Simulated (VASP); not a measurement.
OSZICAR of a VASP run on CaF$_{2}$ (fluorite):

OSZICAR:
```
       N       E                     dE             d eps       ncg     rms          rms(c)
DAV:   1     0.208354561209E+03    0.20835E+03   -0.10707E+04  3360   0.520E+02
DAV:   2    -0.221106339100E+02   -0.23047E+03   -0.21438E+03  3840   0.196E+02
DAV:   3    -0.336867914583E+02   -0.11576E+02   -0.11440E+02  4192   0.426E+01
DAV:   4    -0.337649375612E+02   -0.78146E-01   -0.78117E-01  3864   0.359E+00
DAV:   5    -0.337651527063E+02   -0.21515E-03   -0.21514E-03  3944   0.185E-01    0.702E+00
DAV:   6    -0.262245406744E+02    0.75406E+01   -0.10450E+00  4368   0.636E+00    0.311E+00
DAV:   7    -0.264045870490E+02   -0.18005E+00   -0.13947E+00  3784   0.547E+00    0.240E+00
DAV:   8    -0.257942440380E+02    0.61034E+00   -0.41061E-01  3488   0.320E+00    0.121E+00
DAV:   9    -0.253511463958E+02    0.44310E+00   -0.16713E-01  3424   0.219E+00    0.102E+00
DAV:  10    -0.259525793560E+02   -0.60143E+00   -0.20900E-01  3432   0.232E+00    0.395E-01
DAV:  11    -0.259247269730E+02    0.27852E-01   -0.60984E-03  4064   0.345E-01    0.401E-01
DAV:  12    -0.259453382414E+02   -0.20611E-01   -0.10669E-02  3488   0.573E-01    0.923E-02
DAV:  13    -0.259490298605E+02   -0.36916E-02   -0.11639E-03  3960   0.166E-01    0.251E-02
DAV:  14    -0.259494668353E+02   -0.43697E-03   -0.11061E-04  3648   0.560E-02    0.129E-02
DAV:  15    -0.259493854127E+02    0.81423E-04   -0.72174E-05  3824   0.439E-02    0.889E-03
DAV:  16    -0.259494851019E+02   -0.99689E-04   -0.47373E-05  3560   0.333E-02    0.567E-03
DAV:  17    -0.259495399409E+02   -0.54839E-04   -0.81436E-06  3560   0.146E-02    0.665E-03
DAV:  18    -0.259495417134E+02   -0.17725E-05   -0.66074E-07  3984   0.406E-03    0.382E-03
DAV:  19    -0.259495425866E+02   -0.87326E-06   -0.65162E-07  3584   0.425E-03    0.117E-03
DAV:  20    -0.259495428286E+02   -0.24196E-06   -0.56690E-08  3528   0.110E-03    0.834E-04
DAV:  21    -0.259495427065E+02    0.12214E-06   -0.11710E-08  3488   0.511E-04    0.693E-04
DAV:  22    -0.259495427960E+02   -0.89570E-07   -0.59784E-09  3176   0.398E-04
   1 F= -.25949543E+02 E0= -.25949543E+02  d E =-.377963E-17
 imaginary and real dielectric function
```

Which electronic solver shows in the log?

It is blocked Davidson (ALGO = Normal, or the opening steps of other solvers). The INCAR had ALGO = Normal.

Can the final energy be trusted as converged?

The calculation finished and met its thresholds. It stopped with EDIFF = 1E-7, NELM = 100 (r2SCAN meta-GGA, plane waves, VASP's PBE PAW potentials (set 64)).

The compound is CaF2 in the fluorite structure. It was relaxed first.
